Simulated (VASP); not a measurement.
Consider the following.

```
CELL_PARAMETERS angstrom
     -2.07138     2.07138     5.38168
      2.07138    -2.07138     5.38168
      2.07138     2.07138    -5.38168
ATOMIC_POSITIONS crystal
  Sr 0.00000 0.00000 0.00000
  Cu 0.25000 0.75000 0.50000
  Cu 0.75000 0.25000 0.50000
  As 0.62854 0.62854 0.00000
  As 0.37146 0.37146 0.00000
```

These are PBEsol GGA, VASP's PBE PAW potentials (set 64) (plane waves; VASP 6.6.1) values and carry that method's errors. Settings: 400 eV cut-off, 12×12×12 Γ-centred mesh, tetrahedra with Blöchl corrections, potentials Sr_sv Cu As.

The cores are frozen, which limits the accuracy of field gradients.

Task: Give the principal components of the electric field gradient (V/Å²) and the asymmetry η at each nucleus.

Result: 
```tsv
atom	Vxx	Vyy	Vzz	η
Sr1	0.3	0.3	-0.6	0.00
Cu2	-1.6	-1.6	3.2	0.01
Cu3	-1.6	-1.6	3.2	0.01
As4	-73.3	-73.3	146.6	0.00
As5	-73.3	-73.3	146.6	0.00
```

The structure comes from a computed database's Cu2SrAs2 entry (I4/mmm); how it stands against other phases isn't given here. It was relaxed first. Every atom here sits on a fourfold axis (rotation or rotoinversion), so η is zero by symmetry; the 0.01 at Cu is numerical noise.
